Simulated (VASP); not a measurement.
Level of theory: RPBE GGA, VASP's PBE PAW potentials (set 64) (plane waves; VASP).

VASP input:

**POSCAR**
```
AgCl
5.7614450
  0.0000000000   0.4999999641   0.4999999641
  0.4999999641   0.0000000000   0.4999999641
  0.4999999641   0.4999999641   0.0000000000
Ag Cl
1 1
Cartesian
  0.0000000000   0.0000000000   0.0000000000
  0.4999999641   0.4999999641   0.4999999641
```

KPOINTS:
```
Automatic
0
Gamma
9 9 9
```

INCAR:
```
LWAVE = F
PREC = Accurate
LORBIT = 11   # lm-projected
LASPH = T   # aspherical one-centre terms
ENCUT = 520
NEDOS = 601   # DOS grid
SYSTEM = AgCl
ALGO = Normal
EDIFF = 1E-7   # SCF stop (eV)
NELM = 100   # most electronic steps
GGA = RP   # RPBE
ISMEAR = -5   # tetrahedra, Bloechl
LCHARG = T
ISIF = 2   # forces and stress, cell fixed
LMAXMIX = 4
LREAL = F   # projection in real space or not
```

POTCAR, in this order: Ag Cl (PBE.64 set). Program: vasp_std.

The run wrote:

**OUTCAR**
```
 ion  position               nearest neighbor table
   1  0.000  0.000  0.000-   2 2.88   2 2.88   2 2.88   2 2.88   2 2.88   2 2.88
   2  0.500  0.500  0.500-   1 2.88   1 2.88   1 2.88   1 2.88   1 2.88   1 2.88
  LATTYP: Found a face centered cubic cell.
 ALAT       =     5.7614445864
 Subroutine PRICEL returns:
 Original cell was already a primitive cell.
 Subroutine GETGRP returns: Found 48 space group operations
The static configuration has the point symmetry O_h .
The dynamic configuration has the point symmetry O_h .
 Subroutine INISYM returns: Found 48 space group operations
 Subroutine IBZKPT returns following result:
 Found     35 irreducible k-points:

 Following reciprocal coordinates:
            Coordinates               Weight
  0.000000  0.000000  0.000000      1.000000
  0.111111  0.000000  0.000000      8.000000
  0.222222  0.000000  0.000000      8.000000
  0.333333  0.000000  0.000000      8.000000
  0.444444  0.000000  0.000000      8.000000
  0.111111  0.111111  0.000000      6.000000
  0.222222  0.111111  0.000000     24.000000
  0.333333  0.111111  0.000000     24.000000
  0.444444  0.111111  0.000000     24.000000
 -0.444444  0.111111  0.000000     24.000000
 -0.333333  0.111111  0.000000     24.000000
 -0.222222  0.111111  0.000000     24.000000
 -0.111111  0.111111  0.000000     12.000000
  0.222222  0.222222  0.000000      6.000000
  0.333333  0.222222  0.000000     24.000000
  0.444444  0.222222  0.000000     24.000000
 -0.444444  0.222222  0.000000     24.000000
 -0.333333  0.222222  0.000000     24.000000
 -0.222222  0.222222  0.000000     12.000000
  0.333333  0.333333  0.000000      6.000000
  0.444444  0.333333  0.000000     24.000000
 -0.444444  0.333333  0.000000     24.000000
 -0.333333  0.333333  0.000000     12.000000
  0.444444  0.444444  0.000000      6.000000
 -0.444444  0.444444  0.000000     12.000000
  0.333333  0.222222  0.111111     24.000000
  0.444444  0.222222  0.111111     48.000000
 -0.444444  0.222222  0.111111     48.000000
  0.444444  0.333333  0.111111     24.000000
 -0.444444  0.333333  0.111111     48.000000
 -0.333333  0.333333  0.111111     48.000000
 -0.222222  0.333333  0.111111     24.000000
 -0.444444  0.444444  0.111111     24.000000
 -0.333333  0.444444  0.111111     24.000000
 -0.333333  0.444444  0.222222     24.000000
   k-points           NKPTS =     35   k-points in BZ     NKDIM =     35   number of bands    NBANDS=     13
   number of dos      NEDOS =    601   number of ions     NIONS =      2
   total plane-waves  NPLWV =  27000
   dimension x,y,z NGX =    30 NGY =   30 NGZ =   30
   dimension x,y,z NGXF=    60 NGYF=   60 NGZF=   60
   ions per type =               1   1
   PREC   = accura    normal or accurate (medium, high low for compatibility)
   ISTART =      0    job   : 0-new  1-cont  2-samecut
   ICHARG =      2    charge: 1-file 2-atom 10-const
   ISPIN  =      1    spin polarized calculation?
   LNONCOLLINEAR =      F non collinear calculations
   LSORBIT =      F    spin-orbit coupling
   INIWAV =      1    electr: 0-lowe 1-rand  2-diag
   ENCUT  =  520.0 eV  38.22 Ry    6.18 a.u.   7.57  7.57  7.57*2*pi/ulx,y,z
   NELM   =    100;   NELMIN=  2; NELMDL= -5     # of ELM steps
   EDIFF  = 0.1E-06   stopping-criterion for ELM
   LREAL  =      F    real-space projection
   NLSPLINE    = F    spline interpolate recip. space projectors
   LMAXMIX     =    4 max onsite mixed and CHGCAR
   VOSKOWN=      0    Vosko Wilk Nusair interpolation
   EDIFFG = 0.1E-05   stopping-criterion for IOM
   NSW    =      0    number of steps for IOM
   NBLOCK =      1;   KBLOCK =      1    inner block; outer block
   IBRION =     -1    ionic relax: 0-MD 1-quasi-New 2-CG
...
```

File OSZICAR:
```
       N       E                     dE             d eps       ncg     rms          rms(c)
DAV:   1     0.102098146794E+03    0.10210E+03   -0.86286E+03   926   0.123E+03
DAV:   2    -0.457266856311E+00   -0.10256E+03   -0.96351E+02  1098   0.247E+02
DAV:   3    -0.491372810468E+01   -0.44565E+01   -0.44413E+01  1050   0.556E+01
DAV:   4    -0.495222534418E+01   -0.38497E-01   -0.38492E-01  1045   0.578E+00
DAV:   5    -0.495283456553E+01   -0.60922E-03   -0.60922E-03  1075   0.733E-01    0.469E+00
DAV:   6    -0.473754209480E+01    0.21529E+00   -0.33819E-01   960   0.734E+00    0.320E+00
DAV:   7    -0.473284595248E+01    0.46961E-02   -0.11849E-01   930   0.287E+00    0.179E+00
DAV:   8    -0.473454492085E+01   -0.16990E-02   -0.84246E-03   980   0.118E+00    0.206E-01
DAV:   9    -0.473484683035E+01   -0.30191E-03   -0.11315E-03   975   0.496E-01    0.511E-02
DAV:  10    -0.473510125498E+01   -0.25442E-03   -0.40762E-04   935   0.196E-01    0.565E-02
DAV:  11    -0.473513419468E+01   -0.32940E-04   -0.44342E-05  1005   0.522E-02    0.580E-03
DAV:  12    -0.473513548740E+01   -0.12927E-05   -0.15489E-06  1030   0.123E-02    0.564E-03
DAV:  13    -0.473513640235E+01   -0.91495E-06   -0.23328E-06   930   0.124E-02    0.234E-03
DAV:  14    -0.473513630854E+01    0.93811E-07   -0.88704E-08   820   0.273E-03
   1 F= -.47351363E+01 E0= -.47351363E+01  d E =0.000000E+00
```

File OUTCAR:
```
------------------------ aborting loop because EDIFF is reached ----------------------------------------
  FORCE on cell =-STRESS in cart. coord.  units (eV):
  Direction    XX          YY          ZZ          XY          YZ          ZX
  --------------------------------------------------------------------------------------
  Total       -0.0026259     -0.0026259     -0.0026259     -0.0000000      0.0000000     -0.0000000
  in kB       -0.0879945     -0.0879945     -0.0879945     -0.0000000      0.0000000     -0.0000000
  external PRESSURE =      -0.0879945 kB  Pullay stress =       0.0000000 kB
  volume of cell :       47.81
      direct lattice vectors                 reciprocal lattice vectors
     0.000000000  2.880722293  2.880722293    -0.173567581  0.173567581  0.173567581
     2.880722293  0.000000000  2.880722293     0.173567581 -0.173567581  0.173567581
     2.880722293  2.880722293  0.000000000     0.173567581  0.173567581 -0.173567581
  FREE ENERGIE OF THE ION-ELECTRON SYSTEM (eV)
  ---------------------------------------------------
  free  energy   TOTEN  =        -4.7351363085 eV

  energy  without entropy=       -4.7351363085  energy(sigma->0) =       -4.73513631

 total charge

# of ion       s       p       d       tot
------------------------------------------
    1        0.167   0.103   9.391   9.660
    2        1.606   3.492   0.000   5.099
--------------------------------------------------
tot          1.773   3.595   9.391  14.759
```
(Selected blocks of OUTCAR.)

The compound is AgCl in the rock salt structure. It was relaxed first, which changed the volume by +12 %.
